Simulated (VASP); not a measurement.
# SiB (P2_1) in VASP: settings compared, part 2 of 2

VASP 6.6.1. Earlier steps stand in the parts before.

**4. Relaxation of cell and atoms, PBE**

Input file INCAR:

```
PREC = Accurate ; ENCUT = 520
EDIFF = 1E-7 ; ISMEAR = 0
SIGMA = 0.1 ; LREAL = F
LASPH = T ; NELM = 120
ALGO = Normal ; ISIF = 3
LWAVE = F ; LCHARG = F
GGA = PE ; IBRION = 2
NSW = 60 ; EDIFFG = -0.005
POTIM = 0.3 ; KPAR = 4
```

Input file KPOINTS:

```
Automatic mesh
0
Gamma
  8 5 5
```

Input file POSCAR:

```
SiB                                     
1.0
    3.4467642090      0.0000000000     -0.0011719245
    0.0000000000      5.8010014702      0.0000000000
   -1.4457575436      0.0000000000      4.7151872424
  Si              B             
     4     4
Direct
     0.6809650683903545    0.4629208924207135    0.4288065355500916
     0.2405665341149233    0.4986210086780814    0.9193541315668222
     0.3190349316096455    0.9629208924207134    0.5711934644499084
     0.7594334658850768    0.9986210086780813    0.0806458684331779
     0.7799264537779215    0.1273471332706304    0.4902765931232105
     0.1447365804897287    0.1437940056305795    0.8790334536942112
     0.2200735462220786    0.6273471332706303    0.5097234068767896
     0.8552634195102713    0.6437940056305795    0.1209665463057890
```

Potentials or basis: VASP PAW PBE potentials, release 64 (Si, B).

Command:

```bash
$ cat potpaw_PBE.64/Si/POTCAR potpaw_PBE.64/B/POTCAR > POTCAR
$ mpirun -np 4 vasp_std > vasp.out
```

OUTCAR:

```text
PREC = Accurate
   ENCUT = 520
   EDIFF = 1E-7
   ISMEAR = 0
   LREAL = F
   LASPH = T
   NELM = 120
   ISIF = 3
   GGA = PE
   IBRION = 2
   NSW = 60
   EDIFFG = -0.005
   POTIM = 0.3

 ion  position               nearest neighbor table
   1  0.681  0.463  0.429-   5 1.98   7 1.99   7 2.02   8 2.07   2 2.53   2 2.62
   2  0.241  0.499  0.919-   8 2.06   6 2.08   7 2.14   8 2.22   1 2.53   1 2.62
   3  0.319  0.963  0.571-   7 1.98   5 1.99   5 2.02   6 2.07   4 2.53   4 2.62
   4  0.759  0.999  0.081-   6 2.06   8 2.08   5 2.14   6 2.22   3 2.53   3 2.62
   5  0.780  0.127  0.490-   6 1.96   1 1.98   3 1.99   3 2.02   4 2.14
   6  0.145  0.144  0.879-   5 1.96   4 2.06   3 2.07   2 2.08   4 2.22
   7  0.220  0.627  0.510-   8 1.96   3 1.98   1 1.99   1 2.02   2 2.14
   8  0.855  0.644  0.121-   7 1.96   2 2.06   1 2.07   4 2.08   2 2.22

  LATTYP: Found a simple monoclinic cell.
 ALAT       =     3.4467644082
[... 461 lines left out ...]

  energy without entropy =      -46.53434571  energy(sigma->0) =      -46.53573391

 E-fermi :   7.3354     XC(G=0): -10.8327

 val. band max:        7.2637596385   @ k =   0.0000   0.0000   0.4000
 cond. band min:       7.3408643356   @ k =   0.2500   0.0000   0.4000
 fundamental gap:      0.0771046971
 Fermi energy:         7.3353933427

 k-point     1 :       0.0000    0.0000    0.0000
  band No.  band energies     occupation
      1      -6.5193      2.00000
      2      -3.7678      2.00000
      3      -1.4366      2.00000
      4      -0.6741      2.00000
      5      -0.0932      2.00000
      6       2.0726      2.00000
[... 505 lines left out ...]
      6       2.0723      2.00000
[... 11 lines left out ...]
     18      10.5310      0.00000
     19      11.5115      0.00000

 [... further k-points ...]

------------------------ aborting loop because EDIFF is reached ----------------------------------------

  FORCE on cell =-STRESS in cart. coord.  units (eV):
  Direction    XX          YY          ZZ          XY          YZ          ZX
  --------------------------------------------------------------------------------------
  -------------------------------------------------------------------------------------
  Total        0.0002133      0.0136073      0.0084105      0.0000000      0.0000000      0.0105117
  in kB        0.0036261      0.2312994      0.1429628      0.0000000      0.0000000      0.1786788
  external PRESSURE =       0.1259628 kB  Pullay stress =       0.0000000 kB
[... 23 lines left out ...]
  FREE ENERGIE OF THE ION-ELECTRON SYSTEM (eV)
  ---------------------------------------------------
  free  energy   TOTEN  =       -46.5371221204 eV

  energy  without entropy=      -46.5343457074  energy(sigma->0) =      -46.53573391

 reached required accuracy - stopping structural energy minimisation
```

OSZICAR:

```text
N       E                     dE             d eps       ncg     rms          rms(c)
DAV:   1     0.607053049876E+02    0.60705E+02   -0.12058E+04  2394   0.128E+03
DAV:   2    -0.450547599543E+02   -0.10576E+03   -0.10242E+03  3162   0.191E+02
DAV:   3    -0.497162126958E+02   -0.46615E+01   -0.45844E+01  3149   0.390E+01
[... 41 lines left out ...]
   6 F= -.46537112E+02 E0= -.46535717E+02  d E =-.795870E-05
       N       E                     dE             d eps       ncg     rms          rms(c)
DAV:   1    -0.465371222830E+02   -0.10144E-04   -0.21908E-03  2400   0.330E-01    0.118E-02
DAV:   2    -0.465371227162E+02   -0.43316E-06   -0.28083E-05  3230   0.337E-02    0.697E-03
DAV:   3    -0.465371220756E+02    0.64060E-06   -0.21469E-06  3003   0.857E-03    0.205E-03
DAV:   4    -0.465371221204E+02   -0.44799E-07   -0.26783E-07  2256   0.315E-03
   7 F= -.46537122E+02 E0= -.46535734E+02  d E =-.179969E-04
```

CONTCAR:

```text
SiB
   1.00000000000000
     3.4469675006001013    0.0000000000000000   -0.0009681748750416
     0.0000000000000000    5.8002147020112487    0.0000000000000000
    -1.4455640815139783    0.0000000000000000    4.7148270122517122
  Si              B
     4     4
Direct
     0.6814177260142908    0.4627306556432415    0.4286201817029172
     0.2407988102514234    0.4988752849465640    0.9190937203053843
     0.3185822739857092    0.9627306556432416    0.5713798182970828
     0.7592011897485766    0.9988752849465641    0.0809062796946157
     0.7796286871439543    0.1271756848406545    0.4906240114305130
     0.1447102014706164    0.1439014145695447    0.8793067893696470
     0.2203713128560458    0.6271756848406544    0.5093759885694870
     0.8552897985293837    0.6439014145695447    0.1206932106303531

  0.00000000E+00  0.00000000E+00  0.00000000E+00
  0.00000000E+00  0.00000000E+00  0.00000000E+00
  0.00000000E+00  0.00000000E+00  0.00000000E+00
  0.00000000E+00  0.00000000E+00  0.00000000E+00
  0.00000000E+00  0.00000000E+00  0.00000000E+00
  0.00000000E+00  0.00000000E+00  0.00000000E+00
  0.00000000E+00  0.00000000E+00  0.00000000E+00
  0.00000000E+00  0.00000000E+00  0.00000000E+00
```

It took 55 s on 4 MPI ranks of Intel Xeon Platinum 8488C (Sapphire Rapids), shared host; peak memory 0.28 GiB.

Results:

| Quantity | Value |
| --- | --- |
| Free energy | -46.5371 eV |
| Relaxed volume | 11.78 Å³/atom |
| Relaxed cell | a = 3.447 Å, b = 5.800 Å, c = 4.931 Å, α = 90.00°, β = 107.06°, γ = 90.00° |
| Space group after relaxing (to 0.05 Å) | P2_1 (No. 4) |
| Energy gained by relaxing | 0.0 meV/atom |
| Ionic steps | 7 |
| Pressure after relaxing | 0.0 GPa |
| Largest force after relaxing | 0.004 eV/Å |
| Band gap on the k mesh | none (metal or under the smearing width) |

Forces on the atoms (eV/Å):
```
Si  -0.004  0.000  0.000
Si  -0.001  0.000  0.001
Si   0.004  0.000  0.000
Si   0.001  0.000 -0.001
B   -0.002 -0.001  0.003
B   -0.003  0.001  0.001
B    0.002 -0.001 -0.003
B    0.003  0.001 -0.001
```

Final structure:
```
Si B
1.0
     3.44697    0.00000   -0.00097
     0.00000    5.80021    0.00000
    -1.44556    0.00000    4.71483
Si B
4 4
Direct
  0.68142 0.46273 0.42862
  0.24080 0.49888 0.91909
  0.31858 0.96273 0.57138
  0.75920 0.99888 0.08091
  0.77963 0.12718 0.49062
  0.14471 0.14390 0.87931
  0.22037 0.62718 0.50938
  0.85529 0.64390 0.12069
```

**5. Single point, r2SCAN**

Input file INCAR:

```
ALGO     = Normal         # electronic algorithm
EDIFF    = 1E-6           # SCF threshold, eV
ENCUT    = 520            # plane-wave cutoff, eV
ISIF     = 2              # what is computed and relaxed
ISMEAR   = 0              # smearing method
KPAR     = 4            
LASPH    = True           # aspherical terms in the spheres
LCHARG   = False          # write CHGCAR
LMIXTAU  = True         
LREAL    = False          # projectors in reciprocal space
LWAVE    = False          # write WAVECAR
METAGGA  = R2SCAN         # meta-GGA
NELM     = 150            # most SCF steps
PREC     = Accurate       # precision mode
SIGMA    = 0.1            # smearing width, eV
```

Input file KPOINTS:

```
k-points
0
Gamma
  8 5 5
```

Input file POSCAR:

```
SiB                                     
1.0
    3.4469675006      0.0000000000     -0.0009681749
    0.0000000000      5.8002147020      0.0000000000
   -1.4455640815      0.0000000000      4.7148270123
  Si              B             
     4     4
Direct
     0.6814177260142908    0.4627306556432415    0.4286201817029172
     0.2407988102514234    0.4988752849465640    0.9190937203053843
     0.3185822739857092    0.9627306556432416    0.5713798182970828
     0.7592011897485766    0.9988752849465641    0.0809062796946157
     0.7796286871439543    0.1271756848406545    0.4906240114305130
     0.1447102014706164    0.1439014145695447    0.8793067893696470
     0.2203713128560458    0.6271756848406544    0.5093759885694870
     0.8552897985293837    0.6439014145695447    0.1206932106303531
```

Command:

```bash
$ cat potpaw_PBE.64/Si/POTCAR potpaw_PBE.64/B/POTCAR > POTCAR
$ mpirun -np 4 vasp_std > vasp.out
```

Run time: 76 s. Hardware: 4 MPI ranks of Intel Xeon Platinum 8488C (Sapphire Rapids), shared host; peak memory 0.28 GiB.

It converged, with:

| Item | Value |
| --- | --- |
| Free energy | -62.3421 eV |
| Pressure | -1.3 GPa |
| Largest force | 0.112 eV/Å |
| Band gap on the k mesh | none (metal or under the smearing width) |

Forces on the atoms (eV/Å):
```
Si   0.062  0.052 -0.038
Si  -0.051 -0.030  0.024
Si  -0.062  0.052  0.038
Si   0.051 -0.030 -0.024
B   -0.040 -0.013 -0.104
B    0.006 -0.008  0.053
B    0.040 -0.013  0.104
B   -0.006 -0.008 -0.053
```

Stress tensor (GPa, compression positive):
```
-1.38  0.00  0.15
 0.00 -1.51  0.00
 0.15  0.00 -0.90
```

Levels at points of the mesh, in eV from the Fermi level:
| k point | band 10 | band 11 | band 12 | band 13 | band 14 | band 15 | band 16 | band 17 | band 18 | band 19 |
| --- | --- | --- | --- | --- | --- | --- | --- | --- | --- | --- |
| (0.00, 0.00, 0.00) | -2.73 | -1.72 | -1.54 | -0.93 | -0.82 | 1.89 | 2.18 | 2.65 | 3.15 | 4.43 |
| (0.50, 0.00, 0.00) | -4.73 | -3.01 | -2.88 | -2.45 | -1.96 | 0.18 | 0.93 | 3.33 | 3.35 | 5.61 |

Caveat: the PAW data sets were made with another functional, which shifts forces and pressure a little.

**6. Overview**

| task | level | cell | k mesh | gap on the mesh (eV) | pressure (GPa) | largest force (eV/Å) |
| --- | --- | --- | --- | --- | --- | --- |
| single point | r2SCAN | as given | 10 × 6 × 6 | none | -1.3 | 0.11 |
| relaxation of cell and atoms | PBE | relaxed | 8 × 5 × 5 | none | 0.0 | - |
| single point | r2SCAN | as given | 8 × 5 × 5 | none | -1.3 | 0.11 |

Alike in all rows: potentials or basis VASP PAW PBE potentials, release 64 (Si, B); no spin polarisation; cutoff (eV) 520; smearing gaussian 0.1 eV.

Caveats: the PAW data sets were made with another functional, which shifts forces and pressure a little (some runs).

Total energies depend on the potentials used, so only differences within one code and one set of settings carry meaning.
